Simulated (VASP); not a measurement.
Input for VASP

### INCAR
```
SYSTEM = KF
PREC = Accurate
ENCUT = 600
EDIFF = 1E-7
NELM = 100
ALGO = Normal
LREAL = .FALSE.
LASPH = .TRUE.
ISMEAR = 0
SIGMA = 0.05
GGA = PE
LWAVE = .FALSE.
LCHARG = .FALSE.
ISIF = 2
```

File KPOINTS:
```
Automatic mesh
0
Gamma
8 8 8
0 0 0
```

**POSCAR**
```
KF
1
    0.0000000000     2.7103066905     2.7103066905
    2.7103066905     0.0000000000     2.7103066905
    2.7103066905     2.7103066905     0.0000000000
K F
1 1
Direct
 -0.0138360725   0.0138360725   0.0138360725
  0.5000000000   0.5000000000   0.5000000000
```

POTCAR, in this order: K_sv F (PBE.64 set). Program: vasp_std.

### Question
Write an equivalent input for Quantum ESPRESSO's pw.x.

### Answer
One equivalent input (not run):
```
&CONTROL
  calculation = 'scf'
  pseudo_dir = './pseudo'
  outdir = './out'
  tprnfor = .true.
  tstress = .true.
/
&SYSTEM
  ibrav = 0
  nat = 2
  ntyp = 2
  ecutwfc = 84
  occupations = 'smearing'
  smearing = 'gaussian'
  degauss = 0.003675
  input_dft = 'pbe'
/
&ELECTRONS
  conv_thr = 7.3e-09
  electron_maxstep = 100
/
ATOMIC_SPECIES
  K 39.098 K.upf
  F 18.998 F.upf
CELL_PARAMETERS angstrom
     0.0000000    2.7103067    2.7103067
     2.7103067    0.0000000    2.7103067
     2.7103067    2.7103067    0.0000000
ATOMIC_POSITIONS crystal
  K   -0.0138361  0.0138361  0.0138361
  F    0.5000000  0.5000000  0.5000000
K_POINTS automatic
  8 8 8 0 0 0
```
Limits of the translation: the potentials are each code's own (VASP's PAW set, PseudoDojo norm-conserving files in pw.x), so ENCUT and ecutwfc are chosen apart and not converted; conv_thr bounds pw.x's estimated SCF error, while EDIFF bounds the energy change between steps.

The compound is KF in the rock salt structure. This cell was strained or had an atom moved on purpose.
